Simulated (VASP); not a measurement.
The input files of a VASP run:

### POSCAR
```
CsI
4.6687850
  0.9999999141   0.0000000000   0.0000000000
  0.0000000000   0.9999999141   0.0000000000
  0.0000000000   0.0000000000   0.9999999141
Cs I
1 1
direct
  0.0000000000   0.0000000000  -0.0160641380
  0.5000000000   0.5000000000   0.5000000000
```

### INCAR
```
# general
SYSTEM =CsI
PREC   =Accurate
ENCUT  =480   # plane-wave cut-off (eV)
LREAL  =.FALSE.   # projection in real space or not
LASPH  =.TRUE.

# electronic loop
EDIFF  =1E-7   # SCF stop (eV)
NELM   =100   # most electronic steps
ALGO   =Normal
LMAXMIX=4   # l cut-off of mixed one-centre charges

# smearing
ISMEAR =0   # Gaussian
SIGMA  =0.05

# functional
GGA    =PE

# ions
ISIF   =2   # forces and stress, cell fixed

# output
LWAVE  =.FALSE.
LCHARG =.FALSE.
```

### KPOINTS
```
Automatic mesh
0
Gamma
6 6 6
0 0 0
```

POTCAR, in this order: Cs_sv I (PBE.64 set). Program: vasp_std.

Write an equivalent input for the unnamed code.

One equivalent input (not run):
Unnamed-code input:
```yaml
crystal:
  lattice:
    - [4.6687846, 0.0000000, 0.0000000]
    - [0.0000000, 4.6687846, 0.0000000]
    - [0.0000000, 0.0000000, 4.6687846]
  atoms:
    - { symbol: Cs, position: [0.0000000, 0.0000000, -0.0160641] }
    - { symbol: I, position: [0.5000000, 0.5000000, 0.5000000] }
kpoints:
  mp_grid: { grid: [6, 6, 6] }
hamiltonian:
  xc: pbe
  pseudopotentials: { kind: paw }
scf:
  occupations: { method: gaussian, width: 0.05 }
  max_iter: 100
output: { forces: true, stress: true, eigenvalues: true }
```
What does not carry over: each code has its own PAW files, so the cut-off isn't converted (ENCUT is set for VASP's; basis.ecutwfc is left out, and the unnamed code then takes the one that its files recommend); the unnamed code stops its SCF on the density residual and VASP on the energy change (EDIFF).

The compound is CsI in the CsCl type structure. This cell was strained or had an atom moved on purpose.
